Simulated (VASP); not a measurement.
Output of a VASP run:

File OSZICAR:
```
       N       E                     dE             d eps       ncg     rms          rms(c)
DAV:   1     0.145291644192E+03    0.14529E+03   -0.10724E+04  2704   0.149E+03
DAV:   2    -0.453634876229E+02   -0.19066E+03   -0.18371E+03  3218   0.516E+02
DAV:   3    -0.554812660524E+02   -0.10118E+02   -0.98368E+01  3917   0.103E+02
DAV:   4    -0.561064035104E+02   -0.62514E+00   -0.62182E+00  4058   0.241E+01
DAV:   5    -0.561319762704E+02   -0.25573E-01   -0.25558E-01  4115   0.375E+00    0.152E+01
DAV:   6    -0.434134320088E+02    0.12719E+02   -0.16125E+01  4493   0.529E+01    0.347E+00
DAV:   7    -0.447978480637E+02   -0.13844E+01   -0.12396E+00  3398   0.155E+01    0.203E+00
DAV:   8    -0.446517819923E+02    0.14607E+00   -0.46262E-01  3653   0.943E+00    0.107E+00
DAV:   9    -0.447262381545E+02   -0.74456E-01   -0.17999E-01  3498   0.488E+00    0.448E-01
DAV:  10    -0.447383467582E+02   -0.12109E-01   -0.59243E-02  2919   0.278E+00    0.711E-02
DAV:  11    -0.447539166501E+02   -0.15570E-01   -0.14216E-02  2757   0.162E+00    0.563E-02
DAV:  12    -0.447541346364E+02   -0.21799E-03   -0.92163E-04  3537   0.377E-01    0.227E-02
DAV:  13    -0.447538681983E+02    0.26644E-03   -0.27598E-04  3197   0.244E-01    0.145E-02
DAV:  14    -0.447541323679E+02   -0.26417E-03   -0.17854E-04  3552   0.197E-01    0.193E-02
DAV:  15    -0.447539501927E+02    0.18218E-03   -0.76460E-05  3331   0.131E-01    0.321E-03
DAV:  16    -0.447539531622E+02   -0.29696E-05   -0.51602E-06  3985   0.263E-02    0.105E-03
DAV:  17    -0.447539498521E+02    0.33102E-05   -0.19682E-06  3013   0.191E-02    0.979E-04
DAV:  18    -0.447539532811E+02   -0.34291E-05   -0.47642E-07  2923   0.983E-03    0.484E-04
DAV:  19    -0.447539548854E+02   -0.16043E-05   -0.48953E-08  1778   0.331E-03    0.286E-04
DAV:  20    -0.447539543950E+02    0.49043E-06   -0.10972E-08  1457   0.197E-03    0.194E-04
DAV:  21    -0.447539547636E+02   -0.36860E-06   -0.40178E-09  1472   0.957E-04    0.116E-04
DAV:  22    -0.447539548495E+02   -0.85905E-07   -0.18573E-09  1462   0.651E-04
   1 F= -.44753955E+02 E0= -.44753799E+02  d E =-.467216E-03
```

### OUTCAR
```
------------------------ aborting loop because EDIFF is reached ----------------------------------------
  FORCE on cell =-STRESS in cart. coord.  units (eV):
  Direction    XX          YY          ZZ          XY          YZ          ZX
  --------------------------------------------------------------------------------------
  Total        1.4004116      1.4004116      1.4004116     -0.0000000     -0.0000000     -0.0000000
  in kB      108.4651210    108.4651210    108.4651210     -0.0000000     -0.0000000     -0.0000000
  external PRESSURE =     108.4651210 kB  Pullay stress =       0.0000000 kB
  volume of cell :       20.69
      direct lattice vectors                 reciprocal lattice vectors
     0.000000000  2.178790098  2.178790098    -0.229485163  0.229485163  0.229485163
     2.178790098  0.000000000  2.178790098     0.229485163 -0.229485163  0.229485163
     2.178790098  2.178790098  0.000000000     0.229485163  0.229485163 -0.229485163
 POSITION                                       TOTAL-FORCE (eV/Angst)
 -----------------------------------------------------------------------------------
      0.00000      0.00000      0.00000         0.000000      0.000000      0.000000
      2.17879      2.17879      2.17879         0.000000      0.000000      0.000000
 -----------------------------------------------------------------------------------
    total drift:                                0.000000     -0.000000     -0.000000
  FREE ENERGIE OF THE ION-ELECTRON SYSTEM (eV)
  ---------------------------------------------------
  free  energy   TOTEN  =       -44.7539548495 eV

  energy  without entropy=      -44.7534876338  energy(sigma->0) =      -44.75379911
```
(Selected blocks of OUTCAR.)

**POSCAR**
```
NbN
1
    0.0000000000     2.1787900983     2.1787900983
    2.1787900983     0.0000000000     2.1787900983
    2.1787900983     2.1787900983     0.0000000000
Nb N
1 1
Direct
  0.0000000000   0.0000000000   0.0000000000
  0.5000000000   0.5000000000   0.5000000000
```

Question: Reconstruct the remaining input files.

Answer: This is not unique; one that fits is the input of the run itself, SCAN meta-GGA, plane waves, VASP's PBE PAW potentials (set 64).

### INCAR
```
# general
SYSTEM =NbN
PREC   =Accurate
ENCUT  =520   # plane-wave cut-off (eV)
LREAL  =.FALSE.   # projection in real space or not
LASPH  =.TRUE.   # aspherical one-centre terms

# electronic loop
EDIFF  =1E-7
NELM   =100   # most electronic steps
ALGO   =Normal
LMAXMIX=4   # l cut-off of mixed one-centre charges
LMIXTAU=.TRUE.

# smearing
ISMEAR =1   # Methfessel-Paxton
SIGMA  =0.1   # width (eV)

# functional
METAGGA=SCAN

# ions
ISIF   =2

# output
LWAVE  =.FALSE.
LCHARG =.FALSE.
```

### KPOINTS
```
Automatic mesh
0
Gamma
14 14 14
0 0 0
```

POTCAR, in this order: Nb_sv N (PBE.64 set). Program: vasp_std.

The compound is NbN in the rock salt structure, the cubic δ form, which competes with hexagonal ones. This cell is one point of a volume scan, at 0.97 of the reference volume. VASP warned that the highest band is occupied, so more bands are needed.
